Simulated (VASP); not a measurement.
Calculation: r2SCAN meta-GGA, VASP's PBE PAW potentials (set 64) (plane waves; VASP).

VASP ran on this input.

File KPOINTS:
```
K-points
0
gamma
14 14 14
```

File POSCAR:
```
NbC
1
    0.0000000000     2.1947226284     2.1947226284
    2.1947226284     0.0000000000     2.1947226284
    2.1947226284     2.1947226284     0.0000000000
Nb C
1 1
Direct
  0.0000000000   0.0000000000   0.0000000000
  0.5000000000   0.5000000000   0.5000000000
```

INCAR:
```
ALGO  =  Normal
EDIFF  =  1E-7
ENCUT  =  520
ISIF  =  2
ISMEAR  =  1
LASPH  =  .TRUE.
LCHARG  =  .FALSE.
LMAXMIX  =  4
LMIXTAU  =  .TRUE.
LREAL  =  .FALSE.
LWAVE  =  .FALSE.
METAGGA  =  R2SCAN
NELM  =  100
PREC  =  Accurate
SIGMA  =  0.1
SYSTEM  =  NbC
```

POTCAR, in this order: Nb_sv C (PBE.64 set). Program: vasp_std.

The run wrote:

File OUTCAR:
```
 ion  position               nearest neighbor table
   1  0.000  0.000  0.000-   2 2.19   2 2.19   2 2.19   2 2.19   2 2.19   2 2.19
   2  0.500  0.500  0.500-   1 2.19   1 2.19   1 2.19   1 2.19   1 2.19   1 2.19
  LATTYP: Found a face centered cubic cell.
 ALAT       =     4.3894452568
 Subroutine PRICEL returns:
 Original cell was already a primitive cell.
 Subroutine GETGRP returns: Found 48 space group operations
The static configuration has the point symmetry O_h .
The dynamic configuration has the point symmetry O_h .
 Subroutine INISYM returns: Found 48 space group operations
 Subroutine IBZKPT returns following result:
 Found    104 irreducible k-points:

 Following reciprocal coordinates:
            Coordinates               Weight
  0.000000  0.000000  0.000000      1.000000
  0.071429  0.000000  0.000000      8.000000
  0.142857  0.000000  0.000000      8.000000
  0.214286  0.000000  0.000000      8.000000
  0.285714  0.000000  0.000000      8.000000
  0.357143  0.000000  0.000000      8.000000
  0.428571  0.000000  0.000000      8.000000
  0.500000  0.000000  0.000000      4.000000
  0.071429  0.071429  0.000000      6.000000
  0.142857  0.071429  0.000000     24.000000
  0.214286  0.071429  0.000000     24.000000
  0.285714  0.071429  0.000000     24.000000
  0.357143  0.071429  0.000000     24.000000
  0.428571  0.071429  0.000000     24.000000
  0.500000  0.071429  0.000000     24.000000
 -0.428571  0.071429  0.000000     24.000000
 -0.357143  0.071429  0.000000     24.000000
 -0.285714  0.071429  0.000000     24.000000
 -0.214286  0.071429  0.000000     24.000000
 -0.142857  0.071429  0.000000     24.000000
 -0.071429  0.071429  0.000000     12.000000
  0.142857  0.142857  0.000000      6.000000
  0.214286  0.142857  0.000000     24.000000
  0.285714  0.142857  0.000000     24.000000
  0.357143  0.142857  0.000000     24.000000
  0.428571  0.142857  0.000000     24.000000
  0.500000  0.142857  0.000000     24.000000
 -0.428571  0.142857  0.000000     24.000000
 -0.357143  0.142857  0.000000     24.000000
 -0.285714  0.142857  0.000000     24.000000
 -0.214286  0.142857  0.000000     24.000000
 -0.142857  0.142857  0.000000     12.000000
  0.214286  0.214286  0.000000      6.000000
  0.285714  0.214286  0.000000     24.000000
  0.357143  0.214286  0.000000     24.000000
  0.428571  0.214286  0.000000     24.000000
  0.500000  0.214286  0.000000     24.000000
 -0.428571  0.214286  0.000000     24.000000
 -0.357143  0.214286  0.000000     24.000000
 -0.285714  0.214286  0.000000     24.000000
   k-points           NKPTS =    104   k-points in BZ     NKDIM =    104   number of bands    NBANDS=     12
   number of dos      NEDOS =    301   number of ions     NIONS =      2
   total plane-waves  NPLWV =  13824
   dimension x,y,z NGX =    24 NGY =   24 NGZ =   24
   dimension x,y,z NGXF=    48 NGYF=   48 NGZF=   48
   ions per type =               1   1
   PREC   = accura    normal or accurate (medium, high low for compatibility)
   ISTART =      0    job   : 0-new  1-cont  2-samecut
   ICHARG =      2    charge: 1-file 2-atom 10-const
   ISPIN  =      1    spin polarized calculation?
   LNONCOLLINEAR =      F non collinear calculations
   LSORBIT =      F    spin-orbit coupling
   INIWAV =      1    electr: 0-lowe 1-rand  2-diag
   ENCUT  =  520.0 eV  38.22 Ry    6.18 a.u.   5.77  5.77  5.77*2*pi/ulx,y,z
   NELM   =    100;   NELMIN=  2; NELMDL= -5     # of ELM steps
   EDIFF  = 0.1E-06   stopping-criterion for ELM
   LREAL  =      F    real-space projection
   NLSPLINE    = F    spline interpolate recip. space projectors
   LMAXMIX     =    4 max onsite mixed and CHGCAR
...
```

### OSZICAR
```
       N       E                     dE             d eps       ncg     rms          rms(c)
DAV:   1     0.136839725588E+03    0.13684E+03   -0.95023E+03  2504   0.147E+03
DAV:   2    -0.352932702988E+02   -0.17213E+03   -0.16454E+03  2856   0.520E+02
DAV:   3    -0.453226020447E+02   -0.10029E+02   -0.95444E+01  3664   0.992E+01
DAV:   4    -0.459397172576E+02   -0.61712E+00   -0.61401E+00  3900   0.241E+01
DAV:   5    -0.459641258504E+02   -0.24409E-01   -0.24067E-01  3916   0.384E+00    0.155E+01
DAV:   6    -0.352232616216E+02    0.10741E+02   -0.14258E+01  3932   0.480E+01    0.327E+00
DAV:   7    -0.359156457133E+02   -0.69238E+00   -0.49911E-01  3116   0.990E+00    0.174E+00
DAV:   8    -0.358591607733E+02    0.56485E-01   -0.24045E-01  3088   0.615E+00    0.107E+00
DAV:   9    -0.359700045948E+02   -0.11084E+00   -0.15231E-01  2712   0.416E+00    0.363E-01
DAV:  10    -0.359861226241E+02   -0.16118E-01   -0.21277E-02  2972   0.154E+00    0.262E-01
DAV:  11    -0.359859946367E+02    0.12799E-03   -0.21811E-03  3764   0.429E-01    0.190E-01
DAV:  12    -0.359856493826E+02    0.34525E-03   -0.68486E-04  3092   0.397E-01    0.315E-02
DAV:  13    -0.359864043158E+02   -0.75493E-03   -0.31122E-04  2708   0.201E-01    0.138E-02
DAV:  14    -0.359864533694E+02   -0.49054E-04   -0.53365E-05  3104   0.808E-02    0.119E-02
DAV:  15    -0.359864616866E+02   -0.83171E-05   -0.84760E-06  3532   0.304E-02    0.130E-02
DAV:  16    -0.359864549799E+02    0.67067E-05   -0.74388E-06  3148   0.299E-02    0.581E-03
DAV:  17    -0.359864578970E+02   -0.29171E-05   -0.16552E-06  3792   0.167E-02    0.197E-03
DAV:  18    -0.359864578358E+02    0.61195E-07   -0.41235E-08  1584   0.295E-03
   1 F= -.35986458E+02 E0= -.35986184E+02  d E =-.822370E-03
```

File OUTCAR:
```
------------------------ aborting loop because EDIFF is reached ----------------------------------------
  FORCE on cell =-STRESS in cart. coord.  units (eV):
  Direction    XX          YY          ZZ          XY          YZ          ZX
  --------------------------------------------------------------------------------------
  Total        2.8914425      2.8914425      2.8914425      0.0000000      0.0000000      0.0000000
  in kB      219.1069840    219.1069840    219.1069840      0.0000000      0.0000000      0.0000000
  external PRESSURE =     219.1069840 kB  Pullay stress =       0.0000000 kB
  volume of cell :       21.14
      direct lattice vectors                 reciprocal lattice vectors
     0.000000000  2.194722628  2.194722628    -0.227819221  0.227819221  0.227819221
     2.194722628  0.000000000  2.194722628     0.227819221 -0.227819221  0.227819221
     2.194722628  2.194722628  0.000000000     0.227819221  0.227819221 -0.227819221
 POSITION                                       TOTAL-FORCE (eV/Angst)
 -----------------------------------------------------------------------------------
      0.00000      0.00000      0.00000         0.000000     -0.000000     -0.000000
      2.19472      2.19472      2.19472        -0.000000      0.000000      0.000000
 -----------------------------------------------------------------------------------
    total drift:                                0.000000     -0.000000     -0.000000
  FREE ENERGIE OF THE ION-ELECTRON SYSTEM (eV)
  ---------------------------------------------------
  free  energy   TOTEN  =       -35.9864578358 eV

  energy  without entropy=      -35.9856354654  energy(sigma->0) =      -35.98618371
```
(Selected blocks of OUTCAR.)

The compound is NbC in the rock salt structure. This cell is one point of a volume scan, at 0.94 of the reference volume. The electron count is odd and the run is not spin-polarised, which forces a metal.
